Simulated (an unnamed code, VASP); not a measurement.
# Cross-check of PtSe2 between VASP and the unnamed code, part 2 of 2

Aim: how closely do two programs agree when they are given the same cell, functional and k mesh? The cell is generated by rule, not measured, and may not be a known phase. The cell is taken from a series of runs on this material, whose earlier steps may have relaxed, scaled, displaced or heated it; both programs get it as it stands.

VASP 6.6.1 and the unnamed code.

So far: The structure; the unnamed code: relaxation of cell and atoms, LDA, pair 1; VASP: relaxation of cell and atoms, LDA, pair 1; Differences.

## 5. The unnamed code: relaxation of cell and atoms, LDA, pair 2

Level of this step: the unnamed code beside VASP: Kohn-Sham DFT, plane waves, LDA (unnamed code).

The relaxed volume is the usual yardstick between codes: in a stiff, nearly cubic crystal its relative difference is about their pressure difference at one cell divided by the bulk modulus.

The cell is taken from a series of runs on this material, whose earlier steps may have relaxed, scaled, displaced or heated it; both programs get it as it stands.

Contents of input.yaml:

```yaml
crystal:
  lattice:
    - [5.6558495132, 0.0, 0.0]
    - [0.0, 5.6558495132, 0.0]
    - [0.0, 0.0, 3.9481461588]
  atoms:
    - { symbol: Pt, position: [0.0, 0.0, 0.0] }
    - { symbol: Pt, position: [0.5, 0.5, 0.5] }
    - { symbol: Se, position: [0.3100532682, 0.3100532682, 0.0] }
    - { symbol: Se, position: [0.6899467318, 0.6899467318, 0.0] }
    - { symbol: Se, position: [0.8100532682, 0.1899467318, 0.5] }
    - { symbol: Se, position: [0.1899467318, 0.8100532682, 0.5] }
kpoints:
  mp_grid: { grid: [6, 6, 10] }
hamiltonian:
  xc: lda
scf:
  occupations: { method: gaussian, width: 0.1 }
output:
  forces: true
  stress: true
  eigenvalues: true
  write_density: true
  write_potential: true
  elf: true
  volumetric_format: npy
relax:
  adjacent_minimum: "off"
  f_tol: 0.005
  max_steps: 80
  cell: { stress_tol: 0.05 }
```

Launch:

```
dft run input.yaml --threads 8 --pin off --max-ram 14336MiB --backend cpu --events-out ev --progress --plain --runs-dir out
```

Numbers of over 12 decimals in the logs are rounded to 6 here.

What it wrote:

```text
[...]
Crystal: 6 atoms, lattice volume = 126.296 Å³
Basis set: ecut = 420 eV, 2473 PW (Γ)
Bands: 60, of which v1, the nominal top of the filled ones, is band 50 counted from 1 (49 counted from 0)
Symmetry: 16 space group operations
[...]
k-points: 60 of 360
[...]
cell:  # Å, volume = 125.8177 Å³
    - [5.635422, 0, 0.0]
    - [0.0, 5.635422, 0.0]
    - [0.0, 0.0, 3.961766]
  atoms:
    - { symbol: Pt, position: [0, 0, 0.0] }
    - { symbol: Pt, position: [0.5, 0.5, 0.500000] }
    - { symbol: Se, position: [0.309696, 0.309696, 0.0] }
    - { symbol: Se, position: [0.690304, 0.690304, 0.0] }
    - { symbol: Se, position: [0.809696, 0.190304, 0.500000] }
    - { symbol: Se, position: [0.190304, 0.809696, 0.500000] }
[key lines of the parts left out:]
SCF converged after 5 iterations
Free energy (F): -46023.488243 eV
Fermi energy:    11.747899 eV
P = ⅓ Tr σ = 0.0019 GPa (0.019 kbar)
```

Wall time 36 s (8 threads of Arm Neoverse N1, shared host); peak memory 0.83 GiB.

## 6. VASP: relaxation of cell and atoms, LDA, pair 2

The same cell, functional (in two slightly different forms), mesh and smearing now go to VASP, with its own data sets.

Contents of INCAR:

```
SYSTEM = PtSe2
PREC = Accurate
ENCUT = 500
EDIFF = 1E-07
NELM = 120
ISMEAR = 0
SIGMA = 0.1
LREAL = .FALSE.
ALGO = Normal
GGA = CA
NBANDS = 28
LASPH = .TRUE.
LORBIT = 11
LWAVE = .FALSE.
LCHARG = .FALSE.
ISIF = 3
IBRION = 2
NSW = 80
EDIFFG = -0.005
GGA_COMPAT = .FALSE.
NELMIN = 4
KPAR = 2
```

Contents of POSCAR:

```
PtSe2
1.0
    5.6558500000      0.0000000000      0.0000000000
    0.0000000000      5.6558500000      0.0000000000
    0.0000000000      0.0000000000      3.9481460000
Pt Se
2 4
Direct
    0.0000000000      0.0000000000      0.0000000000
    0.5000000000      0.5000000000      0.5000000000
    0.3100533076      0.3100533076      0.0000000000
    0.6899466924      0.6899466924      0.0000000000
    0.8100531308      0.1899466924      0.5000000000
    0.1899466924      0.8100531308      0.5000000000
```

Contents of KPOINTS:

```
Automatic mesh
0
Gamma
6 6 10
0 0 0
```

Potentials, in the order of the species: Pt and Se (LDA family, release 64).

Launch:

```
mpirun -np 2 vasp_std
```

What it wrote:

```text
[... set-up lines as in an earlier step ...]
 entering main loop
       N       E                     dE             d eps       ncg     rms          rms(c)
DAV:   1     0.246995816657E+03    0.24700E+03   -0.19580E+04  3360   0.135E+03
DAV:   2    -0.182573564943E+02   -0.26525E+03   -0.25796E+03  4124   0.257E+02
DAV:   3    -0.338292953543E+02   -0.15572E+02   -0.15131E+02  3968   0.613E+01
DAV:   4    -0.341108972115E+02   -0.28160E+00   -0.28041E+00  3972   0.870E+00
[...]
DAV:  12    -0.321305073409E+02   -0.89476E-06   -0.37751E-05  3680   0.428E-02    0.829E-03
DAV:  13    -0.321305071921E+02    0.14882E-06   -0.14774E-06  3692   0.576E-03    0.175E-03
DAV:  14    -0.321305072241E+02   -0.32006E-07   -0.20351E-07  2212   0.253E-03
   1 F= -.32130507E+02 E0= -.32114309E+02  d E =-.321305E+02
[... from here on, the cycles between the ionic steps are left out ...]
   2 F= -.32132159E+02 E0= -.32116004E+02  d E =-.165198E-02
   3 F= -.32132228E+02 E0= -.32116065E+02  d E =-.172083E-02
   4 F= -.32132437E+02 E0= -.32116458E+02  d E =-.209005E-03
   5 F= -.32132600E+02 E0= -.32116549E+02  d E =-.371729E-03
   6 F= -.32132615E+02 E0= -.32116571E+02  d E =-.147280E-04
   7 F= -.32132623E+02 E0= -.32116590E+02  d E =-.234710E-04
[...]
reached required accuracy - stopping structural energy minimisation
```

From OUTCAR (step 6):

```text
  Total        0.0034224      0.0034224      0.0223868      0.0000000      0.0000000      0.0000000
  in kB        0.0434580      0.0434580      0.2842714      0.0000000      0.0000000      0.0000000
  external PRESSURE =       0.1237291 kB  Pullay stress =       0.0000000 kB

 POSITION                                       TOTAL-FORCE (eV/Angst)
 -----------------------------------------------------------------------------------
      0.00000      0.00000      0.00000        -0.000000      0.000000      0.000000
      2.82061      2.82061      1.98241        -0.000000      0.000000      0.000000
      1.74697      1.74697      0.00000        -0.000953     -0.000953      0.000000
      3.89425      3.89425      0.00000         0.000953      0.000953      0.000000
      4.56758      1.07364      1.98241        -0.000953      0.000953      0.000000
      1.07364      4.56758      1.98241         0.000953     -0.000953      0.000000
 -----------------------------------------------------------------------------------
    total drift:                                0.000516      0.000516     -0.000000

  FREE ENERGIE OF THE ION-ELECTRON SYSTEM (eV)
  ---------------------------------------------------
  free  energy   TOTEN  =       -32.1326232548 eV

  energy  without entropy=      -32.1005563227  energy(sigma->0) =      -32.11658979

[... 1 part as in an earlier step ...]

[... 3 further parts left out ...]
[key lines of the parts left out:]
E-fermi :   5.4528
```

## 7. Comparison

What differs besides the data sets and the points named for the pairs above, as far as they apply: the data sets hold 100 valence electrons in the unnamed code (on its default PAW (the set named soft_2) files) and 44 in VASP. Total energies have different zeros and are not compared.

Both answers:

```tsv
quantity	unnamed code	VASP	difference
volume (Å³)	125.82	126.17	-0.28 %
edge a after relaxation, in the typed setting (Å)	5.635	5.641	-0.10 %
edge c after relaxation, in the typed setting (Å)	3.962	3.965	-0.08 %
```

## 8. VASP: relaxation of cell and atoms, LDA, pair 3

The relaxed volume is the usual yardstick between codes: in a stiff, nearly cubic crystal its relative difference is about their pressure difference at one cell divided by the bulk modulus. Its start cell is another than that of the pair before, and may be another structure of the material.

Edit INCAR of step 6 so:

```diff
@@ -5,4 +5,4 @@
 NELM = 120
-ISMEAR = 0
-SIGMA = 0.1
+ISMEAR = 1
+SIGMA = 0.2
 LREAL = .FALSE.
```

Contents of POSCAR:

```
PtSe2
1.0
    5.3422180000      0.0000000000      0.0000000000
    0.0000000000      5.8430830000      0.0000000000
    0.0000000000      0.0000000000      3.8546470000
Pt Se
2 4
Direct
    0.5000000000      0.4999999144      0.4999998703
    0.0000000000      0.0000000000      0.0000000000
    0.7315300499      0.8764530642      0.4999998703
    0.2684697629      0.1235469358      0.4999998703
    0.2315302371      0.6235468502      0.0000000000
    0.7684697629      0.3764531498      0.0000000000
```

Contents of KPOINTS:

```
Automatic mesh
0
Gamma
8 6 10
0 0 0
```

Launch:

```
mpirun -np 2 vasp_std
```

What it wrote:

```text
[... set-up lines as in an earlier step ...]
 entering main loop
       N       E                     dE             d eps       ncg     rms          rms(c)
DAV:   1     0.244080895354E+03    0.24408E+03   -0.19668E+04  6736   0.136E+03
DAV:   2    -0.183995243992E+02   -0.26248E+03   -0.25492E+03  8140   0.258E+02
DAV:   3    -0.342737606085E+02   -0.15874E+02   -0.15319E+02  8060   0.612E+01
DAV:   4    -0.345809742133E+02   -0.30721E+00   -0.30479E+00  7764   0.877E+00
[...]
DAV:  12    -0.331252607542E+02    0.47471E-05   -0.47736E-05  7272   0.540E-02    0.905E-03
DAV:  13    -0.331252606718E+02    0.82399E-07   -0.26134E-06  7296   0.983E-03    0.183E-03
DAV:  14    -0.331252606654E+02    0.64097E-08   -0.11213E-07  4436   0.196E-03
   1 F= -.33125261E+02 E0= -.33124845E+02  d E =-.331253E+02
[... from here on, the cycles between the ionic steps are left out ...]
   2 F= -.33124888E+02 E0= -.33124488E+02  d E =0.372271E-03
   3 F= -.33125690E+02 E0= -.33125280E+02  d E =-.428871E-03
   4 F= -.33125689E+02 E0= -.33125280E+02  d E =-.428659E-03
   5 F= -.33125715E+02 E0= -.33125310E+02  d E =-.256134E-04
   6 F= -.33125728E+02 E0= -.33125328E+02  d E =-.383966E-04
   7 F= -.33125737E+02 E0= -.33125348E+02  d E =-.931175E-05
 trial-energy change:   -0.000009  1 .order   -0.000009   -0.000015   -0.000003
 step:   1.4330(harm=  1.4330)  dis= 0.00026  next Energy=   -33.125737 (dE=-0.942E-05)
 reached required accuracy - stopping structural energy minimisation
```

Parts of OUTCAR (step 8):

```text
  Total        0.0246388     -0.0028756      0.0229868      0.0000000      0.0000000      0.0000000
  in kB        0.3271729     -0.0381846      0.3052363      0.0000000      0.0000000      0.0000000
  external PRESSURE =       0.1980749 kB  Pullay stress =       0.0000000 kB

 POSITION                                       TOTAL-FORCE (eV/Angst)
 -----------------------------------------------------------------------------------
      2.67257      2.92358      1.93028         0.000000      0.000000      0.000000
      0.00000      0.00000      0.00000         0.000000      0.000000      0.000000
      3.91106      5.12626      1.93028        -0.000329      0.000731      0.000000
      1.43407      0.72089      1.93028         0.000329     -0.000731      0.000000
      1.23850      3.64447      0.00000        -0.000329     -0.000731      0.000000
      4.10664      2.20269      0.00000         0.000329      0.000731      0.000000
 -----------------------------------------------------------------------------------
    total drift:                                0.000333      0.000071      0.000477

  FREE ENERGIE OF THE ION-ELECTRON SYSTEM (eV)
  ---------------------------------------------------
  free  energy   TOTEN  =       -33.1257370325 eV

  energy  without entropy=      -33.1245694449  energy(sigma->0) =      -33.12534784

[... 1 part as in an earlier step ...]

[... 3 further parts left out ...]
[key lines of the parts left out:]
E-fermi :   6.6165
```

The run keeps the 8 symmetry operations of its start, so it cannot find a distortion of lower symmetry.

## 9. The unnamed code: relaxation of cell and atoms, LDA, pair 3

The same cell, functional (in two slightly different forms), mesh and smearing now go to the unnamed code, which takes its cutoff from its data sets.

The cell is taken from a series of runs on this material, whose earlier steps may have relaxed, scaled, displaced or heated it; both programs get it as it stands.

Contents of input.yaml:

```yaml
crystal:
  lattice:
    - [5.3422176627, 0.0, 0.0]
    - [0.0, 5.8430825143, 0.0]
    - [0.0, 0.0, 3.8546465052]
  atoms:
    - { symbol: Pt, position: [0.5, 0.5, 0.5] }
    - { symbol: Pt, position: [0.0, 0.0, 0.0] }
    - { symbol: Se, position: [0.7315301649, 0.8764531116, 0.5] }
    - { symbol: Se, position: [0.2684698351, 0.1235468884, 0.5] }
    - { symbol: Se, position: [0.2315301649, 0.6235468884, 0.0] }
    - { symbol: Se, position: [0.7684698351, 0.3764531116, 0.0] }
kpoints:
  mp_grid: { grid: [8, 6, 10] }
hamiltonian:
  xc: lda
scf:
  occupations: { method: methfessel_paxton, width: 0.2 }
output:
  forces: true
  stress: true
  eigenvalues: true
relax:
  adjacent_minimum: "off"
  f_tol: 0.001
  max_steps: 60
  cell: { stress_tol: 0.01 }
```

Launch:

```
dft run input.yaml --threads 8 --pin off --max-ram 14336MiB --backend cpu --events-out ev --progress --plain --runs-dir out
```

What it wrote:

```text
[...]
Crystal: 6 atoms, lattice volume = 120.323 Å³
Basis set: ecut = 420 eV, 2363 PW (Γ)
Bands: 60, of which v1, the nominal top of the filled ones, is band 50 counted from 1 (49 counted from 0)
Symmetry: 8 space group operations
[...]
k-points: 120 of 480
[...]
cell:  # Å, volume = 120.3446 Å³
    - [5.354161, 0.0, 0.0]
    - [0.0, 5.830319, 0.0]
    - [0.0, 0.0, 3.855164]
  atoms:
    - { symbol: Pt, position: [0.5, 0.500000, 0.500000] }
    - { symbol: Pt, position: [0, 0.0, 0.0] }
    - { symbol: Se, position: [0.732151, 0.876931, 0.500000] }
    - { symbol: Se, position: [0.267849, 0.123069, 0.500000] }
    - { symbol: Se, position: [0.232151, 0.623069, 0.0] }
    - { symbol: Se, position: [0.767849, 0.376931, 0.0] }
[key lines of the parts left out:]
SCF converged after 5 iterations
Free energy (F): -46024.485194 eV
Fermi energy:    13.187767 eV
P = ⅓ Tr σ = -0.0001 GPa (-0.001 kbar)
```

Elapsed: 73 s, on 8 threads of Arm Neoverse N1, shared host; peak memory 1 GiB.

## 10. Side by side

What differs besides the data sets and the points named for the pairs above, as far as they apply: the data sets hold 100 valence electrons in the unnamed code (on its default PAW (the set named soft_2) files) and 44 in VASP. Total energies have different zeros and are not compared.

Compared:

```tsv
quantity	unnamed code	VASP	difference
volume (Å³)	120.34	120.66	-0.26 %
edge a after relaxation, in the typed setting (Å)	5.354	5.345	+0.17 %
edge b after relaxation, in the typed setting (Å)	5.830	5.847	-0.29 %
edge c after relaxation, in the typed setting (Å)	3.855	3.861	-0.14 %
```

## 11. Summary of results

| Item | Value |
| --- | --- |
| difference in volume (relaxation of cell and atoms, LDA, pair 1) | -0.30 % |
| difference in volume (relaxation of cell and atoms, LDA, pair 2) | -0.28 % |
| difference in edge b after relaxation, in the typed setting (relaxation of cell and atoms, LDA, pair 3) | -0.29 % |

The difference in volume is -0.30 % (relaxation of cell and atoms, LDA, pair 1), within the 1.2 % picked in this series as the mark of a large difference, as far as the stopping tolerances let one tell. The data sets hold unlike numbers of valence electrons (100 in the unnamed code and 44 in VASP), so part of the differences may come from the potentials. 1 further pair of this series is not shown here. How closely two codes agree says nothing of how well the functional describes the real material.

[Lines on the potential files, build, host, timing and source positions are cut from VASP's logs without a mark.]

[Logs are printed without paths, hosts, clocks, repeated set-up lines and the standing remarks that a program may print on its own settings, such as how far it seeks lower states.]

[Hosts, paths, dates, database ids (printed as entryN), source tags and the programs' standing remarks are cut or masked in the printed files.]

[VASP runs that did not converge can be left out without a line of their own.]
